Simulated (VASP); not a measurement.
# From one sheet to two: 1T-TiSe2 monolayer, part 3 of 5

What are the lattice, gap and band positions of 1T-TiSe2 monolayer, and what does a second sheet change?

VASP 6.6.1, plane waves and PAW; the level of theory is named at each step.

So far. Step 6 (The slab in a field, field 0.1): Energy at zero smearing: -18.97275 eV.

## Step 7: With spin-orbit coupling

This step: PBE with D3(BJ), spin-orbit coupling, no spin polarisation; plane waves and PAW (Ti, Se) (VASP 6.6.1).

For heavy elements spin-orbit coupling shifts the highest filled levels.

Input file INCAR:

```
SYSTEM = TiSe2
PREC = Normal
ENCUT = 350
EDIFF = 1E-06
NELM = 120
ISMEAR = 0
SIGMA = 0.03
LREAL = .FALSE.
ALGO = Fast
GGA = PE
IVDW = 12
LNONCOLLINEAR = .TRUE.
MAGMOM = 0 0 0 0 0 0 0 0 0
NBANDS = 28
GGA_COMPAT = .FALSE.
LASPH = .TRUE.
LSORBIT = .TRUE.
LMAXMIX = 4
LWAVE = .FALSE.
LCHARG = .FALSE.
KPAR = 4
IDIPOL = 3
LDIPOL = .TRUE.
DIPOL = 0.5 0.5 0.5
```

Input file POSCAR:

```
TiSe2
1.0
    3.4617157883      0.0000000000      0.0000000000
   -1.7308578941      2.9979338133      0.0000000000
    0.0000000000      0.0000000000     22.0000000000
Ti Se
1 2
Direct
    0.0000000000      0.0000000000      0.5000000000
    0.3333333333      0.6666666667      0.4284213843
    0.6666666667      0.3333333333      0.5715786157
```

Input file KPOINTS:

```
Automatic mesh
0
Gamma
12 12 1
0 0 0
```

Input file KPOINTS_OPT:

```
Line mode
14
Line-mode
Reciprocal
  0.00000000   0.00000000   0.00000000 GAMMA
  0.50000000   0.00000000   0.00000000 M

  0.50000000   0.00000000   0.00000000 M
  0.33333333   0.33333333   0.00000000 K

  0.33333333   0.33333333   0.00000000 K
  0.00000000   0.00000000   0.00000000 GAMMA
```

PAW data sets: Ti and Se (PBE family, release 64).

Command:

```console
$ mpirun -np 4 vasp_ncl
```

The log of the run:

```text
[... set-up lines as in an earlier step ...]
 entering main loop
       N       E                     dE             d eps       ncg     rms          rms(c)
DAV:   1     0.106278203377E+03    0.10628E+03   -0.39590E+03  1072   0.600E+02
DAV:   2    -0.245832007564E+01   -0.10874E+03   -0.10209E+03  1452   0.156E+02
DAV:   3    -0.204034716081E+02   -0.17945E+02   -0.17255E+02  1360   0.684E+01
DAV:   4    -0.210484234651E+02   -0.64495E+00   -0.64260E+00  1324   0.148E+01
[...]
RMM:  22    -0.180857788487E+02   -0.10513E-05   -0.17501E-07   692   0.230E-03    0.815E-04
RMM:  23    -0.180857806095E+02   -0.17608E-05   -0.16266E-07   745   0.178E-03    0.349E-04
RMM:  24    -0.180857806660E+02   -0.56461E-07   -0.11987E-08   348   0.757E-04
   1 F= -.19015831E+02 E0= -.19015610E+02  d E =-.443202E-03  mag=    -0.0000     0.0000     0.0000
 Start KPOINTS_OPT (optional k-point list driver)
k-point batch [1-19\42]
       N       E                     dE             ncg
DAV:   1    -0.383003254387E+03   -0.54776E+04     1072
DAV:   2    -0.209794853190E+04   -0.17149E+04     1380
DAV:   3    -0.236719347760E+04   -0.26924E+03     1332
DAV:   4    -0.237819988622E+04   -0.11006E+02     1256
DAV:   5    -0.237846618386E+04   -0.26630E+00     1320
DAV:   6    -0.237847412946E+04   -0.79456E-02     1272
DAV:   7    -0.237847445074E+04   -0.32128E-03     1400
DAV:   8    -0.237847445739E+04   -0.66528E-05     1216
DAV:   9    -0.237847445765E+04   -0.25951E-06      888
[...]
k-point batch [39-42\42]
       N       E                     dE             ncg
DAV:   1     0.560146929821E+04   -0.18809E+03      224
DAV:   2     0.530845082641E+04   -0.29302E+03      240
DAV:   3     0.525758885366E+04   -0.50862E+02      340
DAV:   4     0.525436210887E+04   -0.32267E+01      276
DAV:   5     0.525422773740E+04   -0.13437E+00      284
DAV:   6     0.525422379405E+04   -0.39434E-02      292
DAV:   7     0.525422371226E+04   -0.81787E-04      292
DAV:   8     0.525422370723E+04   -0.50265E-05      308
DAV:   9     0.525422370719E+04   -0.42570E-07      212
```

Wall time 56 s (4 MPI ranks of Intel Xeon Platinum 8488C (Sapphire Rapids), shared host); peak memory 1.7 GiB; 3.5 min of CPU time.

Parts of OUTCAR (step 7):

```text
 Edisp (eV)   -0.93005

  Total       0.02119     0.02119    -0.03500     0.00000     0.00000     0.00000
  in kB       0.14873     0.14873    -0.24563     0.00000     0.00000     0.00000
  external pressure =        0.02 kB  Pullay stress =        0.00 kB

 POSITION                                       TOTAL-FORCE (eV/Angst)
 -----------------------------------------------------------------------------------
      0.00000      0.00000     11.00000        -0.000000      0.000000      0.000000
     -0.00000      1.99862      9.42527        -0.000000      0.000000      0.006942
      1.73086      0.99931     12.57473         0.000000      0.000000     -0.006942
 -----------------------------------------------------------------------------------
    total drift:                                0.000000      0.000000      0.000000

  FREE ENERGIE OF THE ION-ELECTRON SYSTEM (eV)
  ---------------------------------------------------
  free  energy   TOTEN  =       -19.0158314782 eV

  energy  without entropy=      -19.0153882760  energy(sigma->0) =      -19.01560988

[... 1 part as in an earlier step ...]

[... 2 further parts left out ...]
[key lines of the parts left out:]
E-fermi :  -2.8591
```

Numbers from this step:

```yaml
electronic_cycles: 24
free_energy_toten: -19.02 eV
energy_at_zero_smearing: -19.02 eV
fermi_energy: -2.859 eV
dipole_moment: 0, 0, 0 e·Å
```

## Step 8: All levels side by side

Times are for 4 MPI ranks of Intel Xeon Platinum 8488C (Sapphire Rapids), shared host. The runs compared:

```
no.                              run  electronic cycles  bands  pressure (GPa)  time  memory (GiB)
  1  work function of the clean slab                 22     16       -0.006217  14 s          0.57
  2                     field series                 21     14       -0.006102  10 s          0.74
  3                     field series                 21     14       -0.006038  10 s          0.72
  4         with spin orbit coupling                 24     28        0.001728  56 s           1.7
```

## Step 9: A rigid stacking

This step: PBE with D3(BJ), no spin polarisation; plane waves and PAW (Ti, Se) (VASP 6.6.1).

System of this step: bilayer of 1T-TiSe2 monolayer. The cell holds 6 atoms: 2 Ti and 4 Se. Cell: a = 3.462 Å, b = 3.462 Å, c = 26.399 Å, α = 90.0°, β = 90.0°, γ = 120.0°. upper sheet same orientation, shifted by (0.00, 0.00). Vacuum lies along c.

Two rigid sheets are set at a typed distance in several high-symmetry stackings, to find where to start. The upper sheet is shifted or turned in the plane and never flipped over.

Input file INCAR:

```
SYSTEM = TiSe2
PREC = Normal
ENCUT = 350
EDIFF = 1E-05
NELM = 120
ISMEAR = 0
SIGMA = 0.03
LREAL = .FALSE.
ALGO = Fast
GGA = PE
IVDW = 12
NBANDS = 22
LASPH = .TRUE.
LORBIT = 11
LWAVE = .FALSE.
LCHARG = .FALSE.
KPAR = 4
IDIPOL = 3
LDIPOL = .TRUE.
DIPOL = 0.5 0.5 0.5
```

Input file POSCAR:

```
TiSe2
1.0
    3.4617157883      0.0000000000      0.0000000000
   -1.7308578941      2.9979338133      0.0000000000
    0.0000000000      0.0000000000     26.3989181816
Ti Se
2 4
Direct
    0.0000000000      0.0000000000      0.3816341800
    0.0000000000      0.0000000000      0.6183658200
    0.3333333300      0.6666666700      0.3219828900
    0.6666666700      0.3333333300      0.4412854700
    0.3333333300      0.6666666700      0.5587145300
    0.6666666700      0.3333333300      0.6780171100
```

KPOINTS is that of step 7.

Command:

```console
$ mpirun -np 4 vasp_std
```

The log of the run:

```text
[banner, memory and clock lines left out]
running    4 mpi-ranks, on    1 nodes
 distrk:  each k-point on    1 cores,    4 groups
 distr:  one band on    1 cores,    1 groups

 POSCAR found type information on POSCAR TiSe
 POSCAR found :  2 types and       6 ions
 LDA part: xc-table for (Slater+PW92), standard interpolation
 POSCAR, INCAR and KPOINTS ok, starting setup
 FFT: planning ... GRIDC
 FFT: planning ... GRID_SOFT
 FFT: planning ... GRID
 WAVECAR not read
 entering main loop
       N       E                     dE             d eps       ncg     rms          rms(c)
DAV:   1     0.227873717570E+03    0.22787E+03   -0.88917E+03   836   0.831E+02
DAV:   2    -0.535087414163E+01   -0.23322E+03   -0.22378E+03  1154   0.207E+02
DAV:   3    -0.407023488275E+02   -0.35351E+02   -0.33883E+02  1122   0.871E+01
DAV:   4    -0.419471599407E+02   -0.12448E+01   -0.12283E+01  1032   0.183E+01
DAV:   5    -0.419748168701E+02   -0.27657E-01   -0.27648E-01  1002   0.272E+00    0.214E+01
RMM:   6    -0.386478395374E+02    0.33270E+01   -0.56151E+01   905   0.398E+01    0.957E+00
RMM:   7    -0.369870921169E+02    0.16607E+01   -0.24832E+01   859   0.311E+01    0.109E+01
RMM:   8    -0.361419685140E+02    0.84512E+00   -0.60986E+00   836   0.168E+01    0.423E+00
RMM:   9    -0.361027406830E+02    0.39228E-01   -0.10888E+00   945   0.651E+00    0.197E+00
RMM:  10    -0.360869962524E+02    0.15744E-01   -0.58113E-01   983   0.347E+00    0.805E-01
RMM:  11    -0.360775137896E+02    0.94825E-02   -0.65848E-02  1008   0.139E+00    0.256E-01
RMM:  12    -0.360784833860E+02   -0.96960E-03   -0.17640E-02  1025   0.507E-01    0.178E-01
RMM:  13    -0.360792793315E+02   -0.79595E-03   -0.38593E-03  1052   0.305E-01    0.266E-01
RMM:  14    -0.360786305043E+02    0.64883E-03   -0.25945E-03   997   0.291E-01    0.785E-02
RMM:  15    -0.360786725552E+02   -0.42051E-04   -0.92592E-04  1044   0.116E-01    0.166E-02
RMM:  16    -0.360788289454E+02   -0.15639E-03   -0.14674E-04   999   0.572E-02    0.220E-02
RMM:  17    -0.360788988827E+02   -0.69937E-04   -0.70803E-05   906   0.402E-02    0.144E-02
RMM:  18    -0.360789510020E+02   -0.52119E-04   -0.38163E-05   781   0.225E-02    0.127E-02
RMM:  19    -0.360789927776E+02   -0.41776E-04   -0.18314E-05   678   0.177E-02    0.815E-03
RMM:  20    -0.360790031550E+02   -0.10377E-04   -0.11086E-05   605   0.195E-02    0.402E-03
RMM:  21    -0.360790193776E+02   -0.16223E-04   -0.71236E-06   571   0.113E-02    0.699E-03
RMM:  22    -0.360790340615E+02   -0.14684E-04   -0.50142E-06   541   0.101E-02    0.232E-03
RMM:  23    -0.360790371816E+02   -0.31201E-05   -0.39260E-07   350   0.460E-03
   1 F= -.38276227E+02 E0= -.38275419E+02  d E =-.161615E-02
```

It took 16 s on 4 MPI ranks; peak memory 0.84 GiB.

From OUTCAR (step 9):

```text
   k-points           NKPTS =     19   k-points in BZ     NKDIM =     19   number of bands    NBANDS=     22

   ENCUT  =  350.0 eV  25.72 Ry    5.07 a.u.   5.28  5.28 40.27*2*pi/ulx,y,z

   NELECT =      32.0000    total number of electrons

 dipolmoment           0.000000      0.000000     -0.000000 electrons x Angstroem

 E-fermi :  -1.2051

 k-point     1 :       0.0000    0.0000    0.0000
  band No.  band energies     occupation
    ...
      8      -3.2488      2.00000
      9      -3.2488      2.00000
     10      -3.2303      2.00000
     11      -3.2303      2.00000
     12      -2.1199      2.00000
     13      -0.6873      0.00000
     14      -0.6873      0.00000
     15      -0.6828      0.00000
     16      -0.6828      0.00000
     17      -0.5649      0.00000
    ...

 Edisp (eV)   -2.19719

  Total      -0.22246    -0.22246    -0.77226    -0.00000    -0.00000     0.00000
  in kB      -1.30095    -1.30095    -4.51623    -0.00000    -0.00000     0.00000
  external pressure =       -2.37 kB  Pullay stress =        0.00 kB

 POSITION                                       TOTAL-FORCE (eV/Angst)
 -----------------------------------------------------------------------------------
      0.00000      0.00000     10.07473        -0.000000      0.000000      0.122370
      0.00000      0.00000     16.32419        -0.000000      0.000000     -0.122370
     -0.00000      1.99862      8.50000         0.000000      0.000000     -0.004652
      1.73086      0.99931     11.64946         0.000000      0.000000      0.007248
     -0.00000      1.99862     14.74946        -0.000000      0.000000     -0.007248
      1.73086      0.99931     17.89892        -0.000000     -0.000000      0.004652
 -----------------------------------------------------------------------------------
    total drift:                                0.000000      0.000000     -0.000000

  FREE ENERGIE OF THE ION-ELECTRON SYSTEM (eV)
  ---------------------------------------------------
  free  energy   TOTEN  =       -38.2762271766 eV

  energy  without entropy=      -38.2746110285  energy(sigma->0) =      -38.27541910

 vacuum level on the upper side and lower side of the slab         3.791         3.791

[... 1 part as in an earlier step ...]

[... 14 further parts left out ...]
```

Numbers from this step:

| Item | Value |
| --- | --- |
| electronic cycles | 23 |
| electrons | 32 |
| free energy (TOTEN) | -38.28 eV |
| energy at zero smearing | -38.28 eV |
| Fermi energy | -1.205 eV |

Force by atom:

```
atom  x (eV/Å)  y (eV/Å)  z (eV/Å)   size
 Ti1     0.000     0.000     0.122  0.122
 Ti2     0.000     0.000    -0.122  0.122
 Se3     0.000     0.000    -0.005  0.005
 Se4     0.000     0.000     0.007  0.007
 Se5     0.000     0.000    -0.007  0.007
 Se6     0.000     0.000     0.005  0.005
```

Energy at zero smearing: -38.27542 eV.

## Step 10: A rigid stacking

INCAR is that of step 9.

Input file POSCAR:

```
TiSe2
1.0
    3.4617157883      0.0000000000      0.0000000000
   -1.7308578941      2.9979338133      0.0000000000
    0.0000000000      0.0000000000     26.3989181816
Ti Se
2 4
Direct
    0.0000000000      0.0000000000      0.3816341800
    0.3333333300      0.6666666700      0.6183658200
    0.3333333300      0.6666666700      0.3219828900
    0.6666666700      0.3333333300      0.4412854700
    0.6666666700      0.3333333300      0.5587145300
    0.0000000000      1.0000000000      0.6780171100
```

KPOINTS is that of step 9.

Command:

```console
$ mpirun -np 4 vasp_std
```

The log of the run:

```text
[... set-up lines as in an earlier step ...]
 entering main loop
       N       E                     dE             d eps       ncg     rms          rms(c)
DAV:   1     0.227631224860E+03    0.22763E+03   -0.88911E+03   836   0.831E+02
DAV:   2    -0.370585024258E+01   -0.23134E+03   -0.22152E+03  1132   0.207E+02
DAV:   3    -0.405015654898E+02   -0.36796E+02   -0.35278E+02  1160   0.890E+01
DAV:   4    -0.417650536588E+02   -0.12635E+01   -0.12463E+01  1048   0.185E+01
[...]
RMM:  21    -0.359441766997E+02   -0.16633E-04   -0.75255E-06   528   0.108E-02    0.234E-03
RMM:  22    -0.359441893634E+02   -0.12664E-04   -0.41508E-06   482   0.892E-03    0.523E-03
RMM:  23    -0.359441982290E+02   -0.88656E-05   -0.12390E-06   408   0.769E-03
   1 F= -.38138348E+02 E0= -.38137551E+02  d E =-.159462E-02
```

It took 17 s on 4 MPI ranks; peak memory 0.82 GiB.

From OUTCAR (step 10):

```text
 Edisp (eV)   -2.19415

  Total      -0.01624    -0.01624     0.28079    -0.00000     0.00000     0.00000
  in kB      -0.09499    -0.09499     1.64209    -0.00000     0.00000     0.00000
  external pressure =        0.48 kB  Pullay stress =        0.00 kB

 POSITION                                       TOTAL-FORCE (eV/Angst)
 -----------------------------------------------------------------------------------
      0.00000      0.00000     10.07473         0.000000      0.000000      0.180414
     -0.00000      1.99862     16.32419         0.000000     -0.000000     -0.180414
     -0.00000      1.99862      8.50000        -0.000000      0.000000     -0.009457
      1.73086      0.99931     11.64946         0.000000     -0.000000     -0.436420
      1.73086      0.99931     14.74946        -0.000000      0.000000      0.436420
      0.00000      0.00000     17.89892         0.000000      0.000000      0.009457
 -----------------------------------------------------------------------------------
    total drift:                               -0.000008      0.000004      0.000001

  FREE ENERGIE OF THE ION-ELECTRON SYSTEM (eV)
  ---------------------------------------------------
  free  energy   TOTEN  =       -38.1383484023 eV

  energy  without entropy=      -38.1367537792  energy(sigma->0) =      -38.13755109

[... 2 parts as in an earlier step ...]

[... 1 further part left out ...]
[key lines of the parts left out:]
E-fermi :  -1.2016
```

Energy at zero smearing: -38.13755 eV.

## Step 11: A rigid stacking

INCAR is that of step 10.

Input file POSCAR:

```
TiSe2
1.0
    3.4617157883      0.0000000000      0.0000000000
   -1.7308578941      2.9979338133      0.0000000000
    0.0000000000      0.0000000000     26.3989181816
Ti Se
2 4
Direct
    0.0000000000      0.0000000000      0.3816341800
    0.6666666700      0.3333333300      0.6183658200
    0.3333333300      0.6666666700      0.3219828900
    0.6666666700      0.3333333300      0.4412854700
    1.0000000000      0.0000000000      0.5587145300
    0.3333333300      0.6666666700      0.6780171100
```

KPOINTS is that of step 10.

Command:

```console
$ mpirun -np 4 vasp_std
```

The log of the run:

```text
[... set-up lines as in an earlier step ...]
 entering main loop
       N       E                     dE             d eps       ncg     rms          rms(c)
DAV:   1     0.227814410824E+03    0.22781E+03   -0.88864E+03   836   0.831E+02
DAV:   2    -0.469562510879E+01   -0.23251E+03   -0.22092E+03  1166   0.207E+02
DAV:   3    -0.407480666052E+02   -0.36052E+02   -0.34661E+02  1120   0.890E+01
DAV:   4    -0.419264530336E+02   -0.11784E+01   -0.11586E+01  1046   0.184E+01
[...]
RMM:  18    -0.360481584757E+02   -0.53730E-04   -0.32649E-05   757   0.218E-02    0.135E-02
RMM:  19    -0.360482046548E+02   -0.46179E-04   -0.16226E-05   665   0.199E-02    0.633E-03
RMM:  20    -0.360482121058E+02   -0.74510E-05   -0.11398E-05   548   0.127E-02
   1 F= -.38244755E+02 E0= -.38244019E+02  d E =-.147248E-02
```

It took 15 s on 4 MPI ranks; peak memory 0.82 GiB.

Parts of OUTCAR (step 11):

```text
 Edisp (eV)   -2.19654

  Total      -0.21719    -0.21719    -0.39858    -0.00000    -0.00000     0.00000
  in kB      -1.27012    -1.27012    -2.33089    -0.00000    -0.00000     0.00000
  external pressure =       -1.62 kB  Pullay stress =        0.00 kB

 POSITION                                       TOTAL-FORCE (eV/Angst)
 -----------------------------------------------------------------------------------
      0.00000      0.00000     10.07473        -0.000000     -0.000000      0.079699
      1.73086      0.99931     16.32419        -0.000000     -0.000000     -0.079699
     -0.00000      1.99862      8.50000         0.000000      0.000000      0.002723
      1.73086      0.99931     11.64946         0.000000     -0.000000     -0.048774
      0.00000      0.00000     14.74946        -0.000000     -0.000000      0.048774
     -0.00000      1.99862     17.89892        -0.000000     -0.000000     -0.002723
 -----------------------------------------------------------------------------------
    total drift:                                0.000008     -0.000004     -0.000005

  FREE ENERGIE OF THE ION-ELECTRON SYSTEM (eV)
  ---------------------------------------------------
  free  energy   TOTEN  =       -38.2447547458 eV

  energy  without entropy=      -38.2432822697  energy(sigma->0) =      -38.24401851

[... 2 parts as in an earlier step ...]

[... 1 further part left out ...]
[key lines of the parts left out:]
E-fermi :  -1.2133
```

Energy at zero smearing: -38.24402 eV.

## Step 12: A rigid stacking

INCAR is that of step 11.

Input file POSCAR:

```
TiSe2
1.0
    3.4617157883      0.0000000000      0.0000000000
   -1.7308578941      2.9979338133      0.0000000000
    0.0000000000      0.0000000000     26.3989181816
Ti Se
2 4
Direct
    0.0000000000      0.0000000000      0.3816341800
    0.0000000000      0.0000000000      0.6183658200
    0.3333333300      0.6666666700      0.3219828900
    0.6666666700      0.3333333300      0.4412854700
    0.6666666700      0.3333333300      0.5587145300
    0.3333333300      0.6666666700      0.6780171100
```

KPOINTS is that of step 11.

Command:

```console
$ mpirun -np 4 vasp_std
```

The log of the run:

```text
[... set-up lines as in an earlier step ...]
 entering main loop
       N       E                     dE             d eps       ncg     rms          rms(c)
DAV:   1     0.228421732507E+03    0.22842E+03   -0.88983E+03   836   0.830E+02
DAV:   2    -0.550297901573E+01   -0.23392E+03   -0.22531E+03  1168   0.207E+02
DAV:   3    -0.406782291939E+02   -0.35175E+02   -0.34038E+02  1112   0.881E+01
DAV:   4    -0.417637537991E+02   -0.10855E+01   -0.10607E+01  1050   0.176E+01
[...]
RMM:  19    -0.359492375460E+02   -0.37741E-04   -0.84772E-05   938   0.466E-02    0.494E-03
RMM:  20    -0.359492520558E+02   -0.14510E-04   -0.54809E-06   577   0.114E-02    0.235E-03
RMM:  21    -0.359492593751E+02   -0.73194E-05   -0.24540E-06   547   0.846E-03
   1 F= -.38143411E+02 E0= -.38142871E+02  d E =-.108001E-02
```

Run time: 16 s. Hardware: 4 MPI ranks; peak memory 0.84 GiB; 52 s of CPU time.

OUTCAR, selected parts (step 12):

```text
 Edisp (eV)   -2.19415

  Total      -0.07284    -0.07284     0.27690    -0.00000     0.00000     0.00000
  in kB      -0.42596    -0.42596     1.61935    -0.00000     0.00000     0.00000
  external pressure =        0.26 kB  Pullay stress =        0.00 kB

 POSITION                                       TOTAL-FORCE (eV/Angst)
 -----------------------------------------------------------------------------------
      0.00000      0.00000     10.07473        -0.000000     -0.000000      0.218716
      0.00000      0.00000     16.32419        -0.000000     -0.000000     -0.218716
     -0.00000      1.99862      8.50000         0.000000      0.000000     -0.028692
      1.73086      0.99931     11.64946        -0.000000     -0.000000     -0.451127
      1.73086      0.99931     14.74946         0.000000      0.000000      0.451127
     -0.00000      1.99862     17.89892         0.000000      0.000000      0.028692
 -----------------------------------------------------------------------------------
    total drift:                               -0.000000      0.000000     -0.000000

  FREE ENERGIE OF THE ION-ELECTRON SYSTEM (eV)
  ---------------------------------------------------
  free  energy   TOTEN  =       -38.1434112518 eV

  energy  without entropy=      -38.1423312447  energy(sigma->0) =      -38.14287125

[... 2 parts as in an earlier step ...]

[... 1 further part left out ...]
[key lines of the parts left out:]
E-fermi :  -1.2165
```

Energy at zero smearing: -38.14287 eV.

(Part 3 of 5 ends here.)

[Lines on the potential files, build, host, timing and source positions are cut from VASP's logs without a mark.]

[Logs are printed without paths, hosts, clocks, repeated set-up lines and the standing remarks that a program may print on its own settings, such as how far it seeks lower states.]

[Hosts, paths, dates, database ids (printed as entryN), source tags and the programs' standing remarks are cut or masked in the printed files.]

[Runs that stopped without an error message from VASP are left out.]

[In band tables of VASP the shares of atoms and orbitals are scaled to a sum of 1 inside the atoms' spheres.]
